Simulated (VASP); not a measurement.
Level of theory: PBE GGA, VASP's PBE PAW potentials (set 64) (plane waves; VASP 6.6.1).

VASP input:

### INCAR
```
SYSTEM  =  Na54C
PREC  =  Normal; ENCUT  =  400; LREAL  =  Auto
LASPH  =  .TRUE.; ISYM  =  0
EDIFF  =  1E-5; NELM  =  100; NELMIN  =  4
ALGO  =  Fast
ISMEAR  =  1; SIGMA  =  0.1
GGA  =  PE
IBRION  =  2; NSW  =  60; ISIF  =  2
EDIFFG  =  -0.03
LWAVE  =  .FALSE.; LCHARG  =  .FALSE.
```

### POSCAR
```
Na54C
1
   12.5715366210     0.0000000000    -0.0000000000
    0.0000000000    12.5715366210    -0.0000000000
    0.0000000000    -0.0000000000    12.5715366210
Na C
54 1
Direct
  0.0002380000   0.0009770000  -0.0009820000
  0.3333840000   0.0018450000   0.0018610000
  0.6649090000  -0.0013740000  -0.0021060000
 -0.0002780000   0.3311260000  -0.0002030000
  0.0007000000  -0.0010400000   0.3341610000
  0.1670930000   0.1644320000   0.1669430000
  0.3322030000   0.3329350000  -0.0010160000
  0.3342400000  -0.0002800000   0.3317220000
  0.5002100000   0.1679830000   0.1657580000
  0.6653610000   0.3328070000   0.0020490000
  0.6689010000   0.0008090000   0.3352250000
  0.8349570000   0.1660940000   0.1647520000
  0.0007200000   0.6669380000  -0.0006500000
 -0.0012910000   0.3328940000   0.3331880000
  0.1655830000   0.4990230000   0.1664680000
  0.3350260000   0.6670720000  -0.0010160000
 -0.0010420000  -0.0002130000   0.6652840000
  0.1652650000   0.1667330000   0.4980620000
  0.3332560000   0.3326860000   0.3343080000
  0.5011580000   0.5008970000   0.1675550000
  0.6660730000   0.6674560000  -0.0007520000
  0.3336750000  -0.0008180000   0.6664090000
  0.4979410000   0.1654590000   0.5022140000
  0.6654020000   0.3342320000   0.3340400000
  0.8343850000   0.4998830000   0.1671200000
  0.6646340000  -0.0020070000   0.6652530000
  0.8316990000   0.1647890000   0.4982600000
  0.0002500000   0.6652010000   0.3354560000
  0.1675190000   0.8335260000   0.1676390000
 -0.0011090000   0.3353370000   0.6682590000
  0.1677290000   0.4999070000   0.5016060000
  0.3344820000   0.6674190000   0.3352770000
  0.5006280000   0.8327040000   0.1669150000
  0.1652410000   0.1652210000   0.8343930000
  0.3346710000   0.3355500000   0.6683140000
  0.5002050000   0.4980740000   0.4999480000
  0.6686760000   0.6680170000   0.3332630000
  0.8331230000   0.8320090000   0.1651510000
  0.4979980000   0.1685090000   0.8339910000
  0.6649920000   0.3329300000   0.6645500000
  0.8319690000   0.5010830000   0.5007090000
  0.8332350000   0.1656090000   0.8340480000
  0.0021430000   0.6663640000   0.6646490000
  0.1645900000   0.8313750000   0.5021580000
  0.1668580000   0.5015840000   0.8317840000
  0.3322080000   0.6675680000   0.6685240000
  0.4992520000   0.8312900000   0.5017090000
  0.4990180000   0.5011320000   0.8317280000
  0.6675820000   0.6682700000   0.6677330000
  0.8326720000   0.8343980000   0.4983070000
  0.8324590000   0.4996220000   0.8351040000
  0.1650410000   0.8351180000   0.8347370000
  0.5022140000   0.8327120000   0.8319480000
  0.8321150000   0.8348730000   0.8355180000
  0.3342670000   0.4165840000   0.4990000000
```

KPOINTS:
```
Automatic mesh
0
Monkhorst-Pack
2 2 2
0 0 0
```

POTCAR, in this order: Na C (PBE.64 set). Program: vasp_std.

Output of the run:

**OSZICAR**
```
...
RMM:   2    -0.755484024211E+02   -0.19451E-02   -0.24730E-02   541   0.376E-01    0.483E-02
RMM:   3    -0.755486788963E+02   -0.27648E-03   -0.35226E-03   538   0.140E-01    0.575E-02
RMM:   4    -0.755486265101E+02    0.52386E-04   -0.44222E-04   548   0.479E-02    0.398E-02
RMM:   5    -0.755485841259E+02    0.42384E-04   -0.11205E-04   423   0.248E-02    0.169E-02
RMM:   6    -0.755485819072E+02    0.22187E-05   -0.78915E-05   402   0.192E-02
  26 F= -.75548582E+02 E0= -.75543706E+02  d E =-.127582E-01
       N       E                     dE             d eps       ncg     rms          rms(c)
DAV:   1    -0.755451485241E+02    0.34356E-02   -0.27077E+00   456   0.520E+00    0.216E-01
RMM:   2    -0.755516839768E+02   -0.65355E-02   -0.82219E-02   538   0.682E-01    0.931E-02
RMM:   3    -0.755525815489E+02   -0.89757E-03   -0.11977E-02   544   0.256E-01    0.109E-01
RMM:   4    -0.755523812491E+02    0.20030E-03   -0.13153E-03   550   0.827E-02    0.750E-02
RMM:   5    -0.755522291786E+02    0.15207E-03   -0.37361E-04   477   0.456E-02    0.295E-02
RMM:   6    -0.755522253202E+02    0.38583E-05   -0.27626E-04   460   0.356E-02    0.131E-02
RMM:   7    -0.755522216849E+02    0.36354E-05   -0.30589E-05   374   0.149E-02
  27 F= -.75552222E+02 E0= -.75547227E+02  d E =-.163980E-01
       N       E                     dE             d eps       ncg     rms          rms(c)
DAV:   1    -0.755528630544E+02   -0.63773E-03   -0.34709E-01   456   0.186E+00    0.776E-02
RMM:   2    -0.755536458559E+02   -0.78280E-03   -0.99872E-03   539   0.239E-01    0.232E-02
RMM:   3    -0.755537488728E+02   -0.10302E-03   -0.14138E-03   538   0.888E-02    0.236E-02
RMM:   4    -0.755537430295E+02    0.58433E-05   -0.14332E-04   470   0.286E-02    0.170E-02
RMM:   5    -0.755537405925E+02    0.24371E-05   -0.45251E-05   380   0.147E-02
  28 F= -.75553741E+02 E0= -.75548771E+02  d E =-.179169E-01
       N       E                     dE             d eps       ncg     rms          rms(c)
DAV:   1    -0.755587885104E+02   -0.50455E-02   -0.23932E-01   456   0.156E+00    0.679E-02
RMM:   2    -0.755593943548E+02   -0.60584E-03   -0.77920E-03   542   0.210E-01    0.423E-02
RMM:   3    -0.755594928031E+02   -0.98448E-04   -0.12083E-03   537   0.782E-02    0.466E-02
RMM:   4    -0.755594387230E+02    0.54080E-04   -0.10539E-04   485   0.269E-02    0.243E-02
RMM:   5    -0.755594240649E+02    0.14658E-04   -0.66892E-05   388   0.172E-02    0.838E-03
RMM:   6    -0.755594239248E+02    0.14012E-06   -0.12411E-05   301   0.977E-03
  29 F= -.75559424E+02 E0= -.75554522E+02  d E =-.568333E-02
       N       E                     dE             d eps       ncg     rms          rms(c)
DAV:   1    -0.755616630474E+02   -0.22390E-02   -0.57599E-01   456   0.242E+00    0.108E-01
RMM:   2    -0.755631390337E+02   -0.14760E-02   -0.18698E-02   543   0.326E-01    0.748E-02
RMM:   3    -0.755633430126E+02   -0.20398E-03   -0.30077E-03   543   0.123E-01    0.716E-02
RMM:   4    -0.755632144181E+02    0.12859E-03   -0.26568E-04   527   0.428E-02    0.368E-02
RMM:   5    -0.755631816284E+02    0.32790E-04   -0.17299E-04   422   0.271E-02    0.118E-02
RMM:   6    -0.755631823195E+02   -0.69110E-06   -0.28252E-05   371   0.148E-02
  30 F= -.75563182E+02 E0= -.75558369E+02  d E =-.944173E-02
       N       E                     dE             d eps       ncg     rms          rms(c)
DAV:   1    -0.755649998741E+02   -0.18182E-02   -0.10043E+00   456   0.307E+00    0.117E-01
RMM:   2    -0.755673016973E+02   -0.23018E-02   -0.28037E-02   531   0.387E-01    0.415E-02
RMM:   3    -0.755676274675E+02   -0.32577E-03   -0.45106E-03   570   0.152E-01    0.561E-02
RMM:   4    -0.755675906717E+02    0.36796E-04   -0.23808E-04   521   0.403E-02    0.441E-02
RMM:   5    -0.755675366863E+02    0.53985E-04   -0.10908E-04   406   0.235E-02    0.195E-02
RMM:   6    -0.755675312095E+02    0.54768E-05   -0.10890E-04   394   0.207E-02    0.837E-03
RMM:   7    -0.755675298648E+02    0.13447E-05   -0.77860E-06   305   0.796E-03
  31 F= -.75567530E+02 E0= -.75562802E+02  d E =-.434755E-02
       N       E                     dE             d eps       ncg     rms          rms(c)
DAV:   1    -0.755675226864E+02    0.85231E-05   -0.90474E-02   464   0.920E-01    0.337E-02
RMM:   2    -0.755677357719E+02   -0.21309E-03   -0.25717E-03   532   0.117E-01    0.163E-02
RMM:   3    -0.755677688106E+02   -0.33039E-04   -0.42482E-04   551   0.464E-02    0.222E-02
RMM:   4    -0.755677588132E+02    0.99974E-05   -0.31694E-05   359   0.135E-02
  32 F= -.75567759E+02 E0= -.75563061E+02  d E =-.457649E-02
       N       E                     dE             d eps       ncg     rms          rms(c)
DAV:   1    -0.755691116201E+02   -0.13428E-02   -0.69044E-01   456   0.261E+00    0.112E-01
RMM:   2    -0.755707584235E+02   -0.16468E-02   -0.20441E-02   534   0.345E-01    0.323E-02
RMM:   3    -0.755710299172E+02   -0.27149E-03   -0.35958E-03   574   0.143E-01    0.373E-02
RMM:   4    -0.755710222569E+02    0.76603E-05   -0.24499E-04   505   0.389E-02    0.290E-02
RMM:   5    -0.755710103704E+02    0.11887E-04   -0.88948E-05   404   0.203E-02    0.196E-02
RMM:   6    -0.755710031840E+02    0.71864E-05   -0.52371E-05   393   0.159E-02
  33 F= -.75571003E+02 E0= -.75566379E+02  d E =-.324437E-02
       N       E                     dE             d eps       ncg     rms          rms(c)
DAV:   1    -0.755702383887E+02    0.77198E-03   -0.49397E-01   456   0.221E+00    0.976E-02
RMM:   2    -0.755714472688E+02   -0.12089E-02   -0.14917E-02   535   0.294E-01    0.274E-02
RMM:   3    -0.755716523607E+02   -0.20509E-03   -0.25784E-03   576   0.120E-01    0.339E-02
RMM:   4    -0.755716502461E+02    0.21146E-05   -0.18489E-04   499   0.326E-02    0.295E-02
RMM:   5    -0.755716314475E+02    0.18799E-04   -0.40853E-05   383   0.155E-02    0.162E-02
RMM:   6    -0.755716279772E+02    0.34703E-05   -0.65404E-05   379   0.158E-02
  34 F= -.75571628E+02 E0= -.75567071E+02  d E =-.386916E-02
       N       E                     dE             d eps       ncg     rms          rms(c)
DAV:   1    -0.755729648646E+02   -0.13334E-02   -0.50945E-01   456   0.227E+00    0.103E-01
RMM:   2    -0.755742798982E+02   -0.13150E-02   -0.15665E-02   558   0.293E-01    0.329E-02
RMM:   3    -0.755744700710E+02   -0.19017E-03   -0.23033E-03   567   0.108E-01    0.429E-02
RMM:   4    -0.755744483502E+02    0.21721E-04   -0.17162E-04   509   0.317E-02    0.317E-02
RMM:   5    -0.755744222073E+02    0.26143E-04   -0.58556E-05   388   0.183E-02    0.134E-02
RMM:   6    -0.755744223211E+02   -0.11377E-06   -0.61963E-05   384   0.159E-02
  35 F= -.75574422E+02 E0= -.75569931E+02  d E =-.279434E-02
       N       E                     dE             d eps       ncg     rms          rms(c)
DAV:   1    -0.755742167217E+02    0.20549E-03   -0.28110E-01   456   0.168E+00    0.758E-02
RMM:   2    -0.755749558462E+02   -0.73912E-03   -0.87776E-03   564   0.219E-01    0.222E-02
RMM:   3    -0.755750502104E+02   -0.94364E-04   -0.11698E-03   553   0.774E-02    0.269E-02
RMM:   4    -0.755750477516E+02    0.24589E-05   -0.90676E-05   445   0.233E-02
  36 F= -.75575048E+02 E0= -.75570620E+02  d E =-.341977E-02
       N       E                     dE             d eps       ncg     rms          rms(c)
DAV:   1    -0.755769275570E+02   -0.18773E-02   -0.57177E-01   456   0.238E+00    0.104E-01
RMM:   2    -0.755784599462E+02   -0.15324E-02   -0.17953E-02   577   0.305E-01    0.350E-02
RMM:   3    -0.755786083163E+02   -0.14837E-03   -0.18880E-03   524   0.951E-02    0.363E-02
RMM:   4    -0.755785856741E+02    0.22642E-04   -0.18872E-04   473   0.341E-02    0.237E-02
RMM:   5    -0.755785764103E+02    0.92637E-05   -0.99974E-05   422   0.221E-02
  37 F= -.75578576E+02 E0= -.75574154E+02  d E =-.352866E-02
```

OUTCAR:
```
------------------------ aborting loop because EDIFF is reached ----------------------------------------
  FORCE on cell =-STRESS in cart. coord.  units (eV):
  Direction    XX          YY          ZZ          XY          YZ          ZX
  --------------------------------------------------------------------------------------
  Total       -0.1189812     -0.5402791     -0.2978457      0.0253544     -0.0124420     -0.0248388
  in kB       -0.0959454     -0.4356760     -0.2401800      0.0204455     -0.0100331     -0.0200298
  external PRESSURE =      -0.2572671 kB  Pullay stress =       0.0000000 kB
  volume of cell :     1986.85
      direct lattice vectors                 reciprocal lattice vectors
    12.571536621  0.000000000  0.000000000     0.079544771  0.000000000  0.000000000
     0.000000000 12.571536621  0.000000000     0.000000000  0.079544771  0.000000000
     0.000000000  0.000000000 12.571536621     0.000000000  0.000000000  0.079544771
 POSITION                                       TOTAL-FORCE (eV/Angst)
 -----------------------------------------------------------------------------------
      0.15074     12.38308     12.56610        -0.003493      0.007398      0.001799
      4.18838     12.35251      0.00523         0.004604     -0.006060      0.000494
      8.21717     12.39184      0.00266         0.000712      0.002053      0.000200
     12.43395      4.04303     12.56565         0.007240      0.008496      0.001690
      0.27149      0.16740      4.35369         0.006559      0.001046     -0.003171
      2.14439      2.06854      1.97681         0.003086      0.008262      0.003665
      4.17521      4.34246     12.56671         0.002731     -0.003821      0.005215
      4.18598      0.17846      4.33101        -0.003276      0.003036      0.003687
      6.21644      2.07848      1.98506        -0.004223      0.004627      0.002266
      8.50102      4.05599      0.00363         0.004610     -0.000780     -0.004898
      8.09595      0.15442      4.34846        -0.003329      0.009718     -0.006287
     10.46914      1.79427      2.05215         0.011005      0.005715     -0.007320
     12.49117      8.69904      0.00077         0.001080      0.002074     -0.002841
     12.44379      4.11693      3.97118         0.002333     -0.006432     -0.003377
      1.85935      6.37569      1.93794        -0.000746      0.006837      0.002629
      4.19996      8.35649     12.57025         0.000229     -0.010706      0.002419
      0.27148      0.15845      8.22189         0.008461      0.002139      0.005184
      2.50209      2.90951      6.29024        -0.003066      0.002112      0.001392
      4.17016      4.39993      3.92359         0.005387      0.001617      0.007962
      6.49834      6.35766      1.96152         0.006451      0.003918     -0.006383
      8.45005      8.68931      0.01582         0.000279     -0.006571     -0.005559
      4.19548      0.17111      8.24196        -0.003832      0.005688     -0.003917
      5.88758      2.91439      6.28643        -0.001754      0.002361     -0.004936
      8.52162      4.11113      3.97005        -0.002169      0.004788     -0.002617
     10.49134      6.41965      1.96859        -0.009135     -0.007850     -0.000896
      8.09471      0.15070      8.21216        -0.003259      0.004394      0.008008
     10.46834      2.13009      6.28682         0.001002      0.008428     -0.002273
     12.46456      8.39470      4.26710         0.008069     -0.008309     -0.006783
      2.24578     10.32270      2.36667        -0.004717     -0.008834      0.005859
     12.44262      4.10113      8.59942        -0.004873     -0.001806      0.005422
      1.85072      6.06966      6.30760         0.003035      0.003969     -0.004563
      4.17130      7.57926      4.56613         0.003064     -0.009037      0.012423
      6.14212     10.31151      2.38073        -0.005324     -0.002154      0.007041
      2.15492      2.07130     10.59587         0.004617      0.007304     -0.005527
      4.18536      4.40592      8.64933         0.005609      0.000577     -0.002364
      6.52164      6.08554      6.27573         0.000854     -0.010098      0.000478
      8.49787      8.36622      4.25214        -0.007316      0.005468      0.004870
     10.47762     10.66594      2.28716        -0.005352     -0.006723     -0.000633
      6.21069      2.06851     10.59114        -0.002617      0.004158      0.001273
      8.50616      4.10948      8.59894         0.002210      0.000487      0.007025
     10.48886      6.14297      6.29841        -0.003774     -0.009838     -0.005685
     10.46823      1.79361     10.51696         0.003613      0.006977      0.006923
     12.46473      8.40933      8.32139         0.001820     -0.006056      0.003624
      2.24440     10.30875      6.29420         0.005325     -0.006165     -0.004550
      1.85993      6.37865     10.62701        -0.003811     -0.002633     -0.002491
      4.19426      7.59568      8.00910         0.001528     -0.019704     -0.003947
      6.15556     10.28321      6.27735        -0.008415     -0.001990     -0.001045
      6.51609      6.36841     10.62765        -0.001980      0.001341     -0.006298
      8.49661      8.37582      8.31700        -0.002670      0.001738     -0.001521
     10.47146     10.67622      6.28560         0.000532      0.012328     -0.001089
     10.48479      6.41638     10.58205        -0.005268     -0.007871      0.007225
      2.25239     10.32007     10.21720        -0.003783     -0.003353     -0.010159
      6.14637     10.30862     10.19532         0.001844     -0.000806     -0.000250
     10.46737     10.67301     10.30039        -0.013175     -0.012922     -0.000322
      4.18965      5.19710      6.28707         0.003471      0.021461      0.002927
 -----------------------------------------------------------------------------------
    total drift:                                0.032616      0.032004      0.013703
  FREE ENERGIE OF THE ION-ELECTRON SYSTEM (eV)
  ---------------------------------------------------
  free  energy   TOTEN  =       -75.5785764103 eV

  energy  without entropy=      -75.5653092162  energy(sigma->0) =      -75.57415401

 reached required accuracy - stopping structural energy minimisation
```
(Selected blocks of OUTCAR.)

### CONTCAR
```
Na54C
   1.00000000000000
    12.5715366209999999    0.0000000000000000    0.0000000000000000
     0.0000000000000000   12.5715366209999999    0.0000000000000000
     0.0000000000000000    0.0000000000000000   12.5715366209999999
  Na              C
    54     1
Direct
     0.0119902608584178    0.9850092357203084    0.9995672787011325
     0.3331640444407509    0.9825779271923454    0.0004157235448944
     0.6536326075704013    0.9857059313144927    0.0002116847756710
     0.9890554590896105    0.3216015731218977    0.9995319232199263
     0.0215957906819235    0.0133156781679706    0.3463130437985071
     0.1705746411960438    0.1645412666686218    0.1572452617952850
     0.3321161852669791    0.3454202764584959    0.9996159812197757
     0.3329727966863452    0.0141958123541144    0.3445088876554504
     0.4944851188102289    0.1653318405058800    0.1579013385054616
     0.6762119627992131    0.3226326918551722    0.0002887596082653
     0.6439903932276416    0.0122832529826674    0.3458974038356052
     0.8327652606170114    0.1427247083123072    0.1632375083603521
     0.9936074498764218    0.6919631890139338    0.0000611952497099
     0.9898385795577735    0.3274804796752509    0.3158864893540842
     0.1479018200167645    0.5071530386289248    0.1541528379029011
     0.3340847107345861    0.6647152304292175    0.9998973623678433
     0.0215946600482761    0.0126039070492219    0.6540079852940420
     0.1990279255416099    0.2314366111545827    0.5003559056474675
     0.3317142500291855    0.3499913300327510    0.3121008174894416
     0.5169093273555171    0.5057182248061561    0.1560283078249850
     0.6721576686862222    0.6911889048154179    0.0012580260381970
     0.3337288877521468    0.0136106914334222    0.6556052148910416
     0.4683262599698652    0.2318248397612944    0.5000522982585699
     0.6778501670400486    0.3270190351708277    0.3157970236385291
     0.8345311879831434    0.5106499743580296    0.1565908127803286
     0.6438914785488457    0.0119873333057685    0.6532344976650331
     0.8327017958970644    0.1694378352860594    0.5000840519279673
     0.9914903586890583    0.6677546965256655    0.3394251993042341
     0.1786399602995675    0.8211169937443639    0.1882566094006632
     0.9897450403676217    0.3262234322303674    0.6840388450499014
     0.1472147012919701    0.4828097996844336    0.5017363985928219
     0.3318047464940027    0.6028907349382995    0.3632120916891386
     0.4885734587278936    0.8202263843808295    0.1893743048058777
     0.1714124168071463    0.1647613653595093    0.8428462663569792
     0.3329238252012146    0.3504682780758381    0.6880093405180695
     0.5187623044248123    0.4840727891942943    0.4992012310007697
     0.6759611600598072    0.6654891406779312    0.3382354379391969
     0.8334395508093901    0.8484198376454961    0.1819320104257568
     0.4940275233987539    0.1645394811778747    0.8424699592478652
     0.6766202849228133    0.3268875802691212    0.6840003444878188
     0.8343339396460037    0.4886412068226357    0.5010052597694140
     0.8326929728626919    0.1426719680583445    0.8365693512787498
     0.9915041760929609    0.6689181284820636    0.6619228142011737
     0.1785306368789602    0.8200073931264060    0.5006703957816312
     0.1479479807609090    0.5073885771828266    0.8453228532604178
     0.3336317549205250    0.6041968842457308    0.6370816416350742
     0.4896426226631315    0.8179758798860495    0.4993306499856067
     0.5183212121086411    0.5065740640272306    0.8453738707376192
     0.6758608370318601    0.6662529578606979    0.6615739232898367
     0.8329499010361404    0.8492376269165768    0.4999868259277139
     0.8340103207602029    0.5103891045439933    0.8417468473609937
     0.1791656864270800    0.8209079708412986    0.8127247614235769
     0.4889119473767981    0.8199971199019320    0.8109839985324712
     0.8326248816976929    0.8489820120352896    0.8193424930283294
     0.3332651079603131    0.4134017725897928    0.5001036536178343
```

At this cut-off the stress carries a Pulay error, which pulls relaxed volumes low.

The cell is a supercell with a defect, built from Na (bcc): C in a tetrahedral interstitial site, relaxed at fixed cell as an end point of a hop between such sites. The run is not spin-polarised, so no state with unpaired spins was tried.
